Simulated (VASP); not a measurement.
CuI (space group P6_3mc): computed properties

These are PBEsol GGA, VASP's PBE PAW potentials (set 64) (plane waves; VASP) values and carry that method's errors.

| Property | Result |
|---|---|
| space group | P6_3mc (186) |
| cell | a = 4.1833 Å, b = 4.1833 Å, c = 6.8980 Å, α = 90.00°, β = 90.00°, γ = 120.00° |
| volume per atom | 26.14 Å³/atom |
| band gap (over mesh and band path) | 1.24 eV |
| smallest direct gap (over mesh and band path) | 1.24 eV |
| Hill bulk modulus | 50.3 GPa |
| Hill shear modulus | 16.7 GPa |
| Poisson's ratio | 0.350 |
| band-edge character without spin-orbit coupling | direct, Γ to Γ |
| band gap with spin-orbit coupling | 1.07 eV |
| density | 6.05 g/cm³ |
| C11 | 73.1 GPa |
| C12 | 41.4 GPa |
| C13 | 33.5 GPa |
| C33 | 90.5 GPa |
| C44 | 13.7 GPa |
| C66 | 15.9 GPa |

```
CuI
1.0
    4.18335     0.00000     0.00000
   -2.09167     3.62288     0.00000
    0.00000     0.00000     6.89799
Cu I
2 2
Direct
  0.66667   0.33333   0.87322
  0.33333   0.66667   0.37322
  0.66667   0.33333   0.50178
  0.33333   0.66667   0.00178
```

Unless said otherwise, spin-orbit coupling is left out, though it shifts the bands of the heavy elements here.

The structure comes from a computed database's CuI entry (P6_3mc); how it stands against other phases isn't given here. It was relaxed first. Symmetry was kept, so distortions that lower it aren't found.
